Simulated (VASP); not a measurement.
Calculation: RPBE GGA, VASP's PBE PAW potentials (set 64) (plane waves; VASP).

Input for VASP

**KPOINTS**
```
k-points along high-symmetry lines
15
Line-mode
Reciprocal
  0.000000   0.000000   0.000000 ! GAMMA
  0.500000   0.000000   0.500000 ! X

  0.500000   0.000000   0.500000 ! X
  0.625000   0.250000   0.625000 ! U

  0.375000   0.375000   0.750000 ! K
  0.000000   0.000000   0.000000 ! GAMMA

  0.000000   0.000000   0.000000 ! GAMMA
  0.500000   0.500000   0.500000 ! L

  0.500000   0.500000   0.500000 ! L
  0.500000   0.250000   0.750000 ! W

  0.500000   0.250000   0.750000 ! W
  0.500000   0.000000   0.500000 ! X
```

POSCAR:
```
Ca
2.81050
  0.0000000000   0.9999999220   0.9999999220
  0.9999999220   0.0000000000   0.9999999220
  0.9999999220   0.9999999220   0.0000000000
Ca
1
Cart
  0.0000000000   0.0000000000   0.0000000000
```

INCAR:
```
EDIFF = 1E-7   ! SCF stop (eV)
GGA = RP
SYSTEM = Ca
SIGMA = 0.05
LORBIT = 11
ALGO = Normal   ! blocked Davidson
ISMEAR = 0
ICHARG = 11   ! fixed density
LWAVE = .False.
PREC = Accurate
LASPH = .True.   ! aspherical one-centre terms
LREAL = .False.   ! projection in real space or not
ENCUT = 520
NELM = 100   ! most electronic steps
LCHARG = .False.
```

POTCAR, in this order: Ca_sv (PBE.64 set). Program: vasp_std. Read from the step before: CHGCAR.

Output of the run:

### OSZICAR
```
       N       E                     dE             d eps       ncg     rms          rms(c)
DAV:   1     0.641894513900E+02    0.64189E+02   -0.50870E+03  1620   0.988E+02
DAV:   2    -0.559365220055E+00   -0.64749E+02   -0.64440E+02  1688   0.227E+02
DAV:   3    -0.180785871044E+01   -0.12485E+01   -0.12328E+01  2591   0.342E+01
DAV:   4    -0.185221061325E+01   -0.44352E-01   -0.44273E-01  2428   0.479E+00
DAV:   5    -0.185283393527E+01   -0.62332E-03   -0.62268E-03  2621   0.373E-01
DAV:   6    -0.185283688452E+01   -0.29492E-05   -0.29484E-05  2287   0.269E-02
DAV:   7    -0.185283691676E+01   -0.32238E-07   -0.32218E-07  2702   0.233E-03
   1 F= -.18528369E+01 E0= -.18517741E+01  d E =-.212554E-02
```

### OUTCAR
```
 val. band max:        1.8912665968   @ k =   0.6161   0.2321   0.6161

 cond. band min:       1.9093047637   @ k =   0.5000   0.3214   0.6786



 k-point     1 :       0.0000    0.0000    0.0000
  band No.  band energies     occupation
      1     -40.3836      2.00000
      2     -21.2474      2.00000
      3     -21.2474      2.00000
      4     -21.2474      2.00000
      5      -2.0558      2.00000
      6       4.1915      0.00000
      7       4.1915      0.00000
      8       4.1915      0.00000
      9       5.1952      0.00000

 k-point     2 :       0.0357    0.0000    0.0357
  band No.  band energies     occupation
      1     -40.3834      2.00000
      2     -21.2488      2.00000
      3     -21.2479      2.00000
      4     -21.2479      2.00000
      5      -2.0279      2.00000
      6       4.1616      0.00000
      7       4.2020      0.00000
      8       4.2020      0.00000
      9       5.1720      0.00000

 k-point     3 :       0.0714    0.0000    0.0714
  band No.  band energies     occupation
      1     -40.3829      2.00000
      2     -21.2528      2.00000
      3     -21.2494      2.00000
      4     -21.2494      2.00000
      5      -1.9445      2.00000
      6       4.0757      0.00000
      7       4.2339      0.00000
      8       4.2339      0.00000
      9       5.0883      0.00000

 k-point     4 :       0.1071    0.0000    0.1071
  band No.  band energies     occupation
      1     -40.3821      2.00000
      2     -21.2594      2.00000
      3     -21.2519      2.00000
      4     -21.2519      2.00000
      5      -1.8068      2.00000
      6       3.9438      0.00000
      7       4.2875      0.00000
      8       4.2875      0.00000
      9       4.9560      0.00000

 k-point     5 :       0.1429    0.0000    0.1429
  band No.  band energies     occupation
      1     -40.3810      2.00000
      2     -21.2680      2.00000
      3     -21.2551      2.00000
      4     -21.2551      2.00000
...
```

The density is held fixed in this step, so its total energy and stress have no physical meaning.

The crystal is Ca in the fcc structure. It was relaxed first. It is a metal, so the lines "val. band max" and "cond. band min" do not mark a band gap.
